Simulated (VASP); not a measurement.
A convergence study with VASP on ScN (rock salt): one setting is varied, all else stays as given below, so the limit is that of these other settings.

```xyz
2
Lattice="0.0000 2.2500 2.2500 2.2500 0.0000 2.2500 2.2500 2.2500 0.0000" Properties=species:S:1:pos:R:3 pbc="T T T"
Sc     0.0000     0.0000     0.0000
N      2.2500     2.2500     2.2500
```

Level of theory: PBE GGA, VASP's PBE PAW potentials (set 64) (plane waves; VASP). The tightest run used: 700 eV cut-off, 19×19×19 Γ-centred mesh, Gaussian smearing of 0.050 eV, potentials Sc_sv N.

Task: The settings run are 1×1×1 mesh; 2×2×2 mesh; 3×3×3 mesh; 4×4×4 mesh; 5×5×5 mesh; 6×6×6 mesh; 7×7×7 mesh; 8×8×8 mesh; 9×9×9 mesh; 10×10×10 mesh; 11×11×11 mesh; 12×12×12 mesh; 13×13×13 mesh; 14×14×14 mesh; 15×15×15 mesh; 16×16×16 mesh; 17×17×17 mesh; 18×18×18 mesh; 19×19×19 mesh. From which on does the energy per atom stay within 0.001 eV/atom of the tightest run?

Result: From 8×8×8 mesh on: it is off by 0.0009 there and by no more than 0.001 in any finer run, while 7×7×7 mesh is off by 0.0025.
| setting | E (eV/atom) | pressure (GPa) | irreducible k-points | difference judged (eV/atom) |
|---|---|---|---|---|
| 1×1×1 mesh | -0.5457 | 107.27 | 1 | 8.6614 |
| 2×2×2 mesh | -8.5399 | 7.71 | 3 | 0.6672 |
| 3×3×3 mesh | -9.0754 | 5.51 | 4 | 0.1316 |
| 4×4×4 mesh | -9.1732 | 2.59 | 8 | 0.0338 |
| 5×5×5 mesh | -9.1937 | 2.81 | 10 | 0.0133 |
| 6×6×6 mesh | -9.2024 | 2.35 | 16 | 0.0047 |
| 7×7×7 mesh | -9.2046 | 2.44 | 20 | 0.0025 |
| 8×8×8 mesh | -9.2061 | 2.35 | 29 | 0.0009 |
| 9×9×9 mesh | -9.2064 | 2.36 | 35 | 0.0006 |
| 10×10×10 mesh | -9.2068 | 2.36 | 47 | 0.0002 |
| 11×11×11 mesh | -9.2069 | 2.37 | 56 | 0.0001 |
| 12×12×12 mesh | -9.2070 | 2.37 | 72 | 0.0000 |
| 13×13×13 mesh | -9.2070 | 2.38 | 84 | 0.0000 |
| 14×14×14 mesh | -9.2070 | 2.38 | 104 | 0.0000 |
| 15×15×15 mesh | -9.2070 | 2.39 | 120 | 0.0000 |
| 16×16×16 mesh | -9.2070 | 2.39 | 145 | 0.0000 |
| 17×17×17 mesh | -9.2070 | 2.38 | 165 | 0.0000 |
| 18×18×18 mesh | -9.2070 | 2.39 | 195 | 0.0000 |
| 19×19×19 mesh | -9.2070 | 2.39 | 220 | 0.0000 |

Left out are rungs that failed or repeat a setting and relaxations that didn't move; long series are thinned to 24 rows.

The compound is ScN in the rock salt structure. The cell was not relaxed at this level.
